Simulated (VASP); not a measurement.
Level of theory: PBE GGA, VASP's PBE PAW potentials (set 64) (plane waves; VASP).

A VASP calculation is set up with these files.

### POSCAR
```
SnO2(110) slab
3.2414280
  1.0000001523   0.0000000000   0.0000000000
  0.0000000000   2.1080277767   0.0000000000
  0.0000000000   0.0000000000   9.9871608933
O Sn
20 10
Direct
  0.0000000000   0.5000000000   0.2491212059
  0.0000000000   0.0000000000   0.3546758789
  0.5000000000   0.8147859382   0.2864084410
  0.5000000000   0.1852140618   0.2864084410
  0.0000000000   0.5000000000   0.3302665201
  0.0000000000   0.5000000000   0.4591509681
  0.5000000000   0.3026932414   0.3947665289
  0.5000000000   0.6973067586   0.3947665289
  0.0000000000   0.0000000000   0.4352641349
  0.0000000000   0.0000000000   0.5647358651
  0.5000000000   0.8071797696   0.5000000000
  0.5000000000   0.1928202304   0.5000000000
  0.0000000000   0.5000000000   0.5408490319
  0.0000000000   0.5000000000   0.6697334799
  0.5000000000   0.3026932414   0.6052334711
  0.5000000000   0.6973067586   0.6052334711
  0.0000000000   0.0000000000   0.6453241211
  0.5000000000   0.8147859382   0.7135915590
  0.5000000000   0.1852140618   0.7135915590
  0.0000000000   0.5000000000   0.7508787941
  0.0000000000   0.0000000000   0.2934328812
  0.5000000000   0.5000000000   0.2859137164
  0.0000000000   0.5000000000   0.3939872270
  0.5000000000   0.0000000000   0.3953095879
  0.0000000000   0.0000000000   0.5000000000
  0.5000000000   0.5000000000   0.5000000000
  0.0000000000   0.5000000000   0.6060127730
  0.5000000000   0.0000000000   0.6046904121
  0.0000000000   0.0000000000   0.7065671188
  0.5000000000   0.5000000000   0.7140862836
```

**INCAR**
```
! general
SYSTEM   =  SnO2(110) slab
PREC     =  Normal
ENCUT    =  450
LREAL    =  Auto
LASPH    =  .TRUE.

! electronic loop
EDIFF    =  1E-6
NELM     =  100
NELMIN   =  4
ALGO     =  Normal
LMAXMIX  =  4

! smearing
ISMEAR   =  0
SIGMA    =  0.05

! functional
GGA      =  PE

! output
LWAVE    =  .FALSE.
LCHARG   =  .FALSE.
LORBIT   =  11
LVHAR    =  .TRUE.

! other
LDIPOL   =  .TRUE.
IDIPOL   =  3
DIPOL    =  0.5 0.5 0.5
```

KPOINTS:
```
kpoints
0
Gamma
  6 3 1
0 0 0
```

POTCAR, in this order: O Sn_d (PBE.64 set). Program: vasp_std. Read from the step before: WAVECAR.

The run wrote:

**OUTCAR**
```
 ion  position               nearest neighbor table
   1  0.000  0.500  0.249-  22 2.01  22 2.01
   2  0.000  0.000  0.355-  21 1.98  24 2.09  24 2.09
   3  0.500  0.815  0.286-  21 2.07  21 2.07  22 2.15
   4  0.500  0.185  0.286-  21 2.07  21 2.07  22 2.15
   5  0.000  0.500  0.330-  23 2.06  22 2.17  22 2.17
   6  0.000  0.500  0.459-  26 2.09  26 2.09  23 2.11
   7  0.500  0.303  0.395-  24 2.07  23 2.11  23 2.11
   8  0.500  0.697  0.395-  24 2.07  23 2.11  23 2.11
   9  0.000  0.000  0.435-  24 2.07  24 2.07  25 2.10
  10  0.000  0.000  0.565-  28 2.07  28 2.07  25 2.10
  11  0.500  0.807  0.500-  25 2.09  25 2.09  26 2.10
  12  0.500  0.193  0.500-  25 2.09  25 2.09  26 2.10
  13  0.000  0.500  0.541-  26 2.09  26 2.09  27 2.11
  14  0.000  0.500  0.670-  27 2.06  30 2.17  30 2.17
  15  0.500  0.303  0.605-  28 2.07  27 2.11  27 2.11
  16  0.500  0.697  0.605-  28 2.07  27 2.11  27 2.11
  17  0.000  0.000  0.645-  29 1.98  28 2.09  28 2.09
  18  0.500  0.815  0.714-  29 2.07  29 2.07  30 2.15
  19  0.500  0.185  0.714-  29 2.07  29 2.07  30 2.15
  20  0.000  0.500  0.751-  30 2.01  30 2.01
  21  0.000  0.000  0.293-   2 1.98   3 2.07   4 2.07   3 2.07   4 2.07  24 3.67  24 3.67
  22  0.500  0.500  0.286-   1 2.01   1 2.01   4 2.15   3 2.15   5 2.17   5 2.17
  23  0.000  0.500  0.394-   5 2.06   7 2.11   8 2.11   7 2.11   8 2.11   6 2.11
  24  0.500  0.000  0.395-   7 2.07   8 2.07   9 2.07   9 2.07   2 2.09   2 2.09  21 3.67  21 3.67
...
```

### OSZICAR
```
       N       E                     dE             d eps       ncg     rms          rms(c)
DAV:   1    -0.183781058685E+03   -0.18378E+03   -0.11849E-06  1900   0.362E-03    0.409E-04
DAV:   2    -0.183781058719E+03   -0.33990E-07   -0.98313E-08  1668   0.202E-03    0.181E-04
DAV:   3    -0.183781058726E+03   -0.75670E-08   -0.51720E-08  1592   0.948E-04    0.118E-04
DAV:   4    -0.183781058734E+03   -0.73669E-08   -0.16655E-08  1560   0.612E-04
   1 F= -.18378106E+03 E0= -.18378106E+03  d E =-.268337E-13
```

File OUTCAR:
```
------------------------ aborting loop because EDIFF is reached ----------------------------------------
  FORCE on cell =-STRESS in cart. coord.  units (eV):
  Direction    XX          YY          ZZ          XY          YZ          ZX
  --------------------------------------------------------------------------------------
  Total       -6.6164321      1.7347385      4.2842116      0.0000000      0.0000000      0.0000000
  in kB      -14.7845074      3.8762969      9.5731291      0.0000000      0.0000000      0.0000000
  external PRESSURE =      -0.4450272 kB  Pullay stress =       0.0000000 kB
  volume of cell :      717.01
      direct lattice vectors                 reciprocal lattice vectors
     3.241428494  0.000000000  0.000000000     0.308505957  0.000000000  0.000000000
     0.000000000  6.833020260  0.000000000     0.000000000  0.146348168  0.000000000
     0.000000000  0.000000000 32.372662960     0.000000000  0.000000000  0.030890261
 POSITION                                       TOTAL-FORCE (eV/Angst)
 -----------------------------------------------------------------------------------
      0.00000      3.41651      8.06472        -0.000000      0.000000     -0.119194
      0.00000      0.00000     11.48180        -0.000000      0.000000      0.327598
      1.62071      5.56745      9.27180        -0.000000     -0.047067     -0.173494
      1.62071      1.26557      9.27180        -0.000000      0.047067     -0.173494
      0.00000      3.41651     10.69161        -0.000000      0.000000      0.137399
      0.00000      3.41651     14.86394        -0.000000      0.000000     -0.096806
      1.62071      2.06831     12.77964        -0.000000      0.279112      0.028940
      1.62071      4.76471     12.77964         0.000000     -0.279112      0.028940
      0.00000      0.00000     14.09066        -0.000000      0.000000      0.244441
      0.00000      0.00000     18.28200        -0.000000      0.000000     -0.244441
      1.62071      5.51548     16.18633        -0.000000     -0.039200      0.000000
      1.62071      1.31754     16.18633        -0.000000      0.039200      0.000000
      0.00000      3.41651     17.50872        -0.000000      0.000000      0.096806
      0.00000      3.41651     21.68106        -0.000000      0.000000     -0.137399
      1.62071      2.06831     19.59302        -0.000000      0.279112     -0.028940
      1.62071      4.76471     19.59302         0.000000     -0.279112     -0.028940
      0.00000      0.00000     20.89086         0.000000      0.000000     -0.327598
      1.62071      5.56745     23.10086        -0.000000     -0.047067      0.173494
      1.62071      1.26557     23.10086        -0.000000      0.047067      0.173494
      0.00000      3.41651     24.30795         0.000000      0.000000      0.119194
      0.00000      0.00000      9.49920        -0.000000      0.000000     -0.440557
      1.62071      3.41651      9.25579        -0.000000      0.000000     -0.297886
      0.00000      3.41651     12.75442        -0.000000      0.000000     -0.108975
      1.62071      0.00000     12.79722        -0.000000      0.000000      0.622417
      0.00000      0.00000     16.18633        -0.000000      0.000000      0.000000
      1.62071      3.41651     16.18633        -0.000000      0.000000      0.000000
      0.00000      3.41651     19.61825        -0.000000      0.000000      0.108975
      1.62071      0.00000     19.57544        -0.000000      0.000000     -0.622417
      0.00000      0.00000     22.87346        -0.000000      0.000000      0.440557
      1.62071      3.41651     23.11687        -0.000000      0.000000      0.297886
 -----------------------------------------------------------------------------------
    total drift:                                0.000000      0.000000      0.000000
  FREE ENERGIE OF THE ION-ELECTRON SYSTEM (eV)
  ---------------------------------------------------
  free  energy   TOTEN  =      -183.7810587339 eV

  energy  without entropy=     -183.7810587339  energy(sigma->0) =     -183.78105873

 total charge

# of ion       s       p       d       tot
------------------------------------------
    1        1.586   3.403   0.000   4.989
    2        1.571   3.521   0.000   5.092
    3        1.580   3.453   0.000   5.033
    4        1.580   3.453   0.000   5.033
    5        1.576   3.450   0.000   5.025
    6        1.571   3.477   0.000   5.048
    7        1.570   3.482   0.000   5.053
    8        1.570   3.482   0.000   5.053
    9        1.570   3.494   0.000   5.065
   10        1.570   3.494   0.000   5.065
   11        1.571   3.483   0.000   5.053
   12        1.571   3.483   0.000   5.053
   13        1.571   3.477   0.000   5.048
   14        1.576   3.450   0.000   5.025
   15        1.570   3.482   0.000   5.053
   16        1.570   3.482   0.000   5.053
   17        1.571   3.521   0.000   5.092
   18        1.580   3.453   0.000   5.033
   19        1.580   3.453   0.000   5.033
   20        1.586   3.403   0.000   4.989
   21        0.930   1.049  10.296  12.275
   22        0.914   1.024  10.306  12.245
   23        0.888   1.011  10.316  12.215
   24        0.880   1.050  10.349  12.278
   25        0.880   1.026  10.329  12.235
   26        0.881   1.020  10.324  12.225
   27        0.888   1.011  10.316  12.215
   28        0.880   1.050  10.349  12.278
   29        0.930   1.049  10.296  12.275
   30        0.914   1.024  10.306  12.245
--------------------------------------------------
tot         40.477  79.709 103.186 223.372
```
(Selected blocks of OUTCAR.)

The run did not end as a converged relaxation.  At this cut-off the stress carries a Pulay error, which pulls relaxed volumes low.

The cell is a thin slab with vacuum, built from SnO2 (rutile): (110) face.
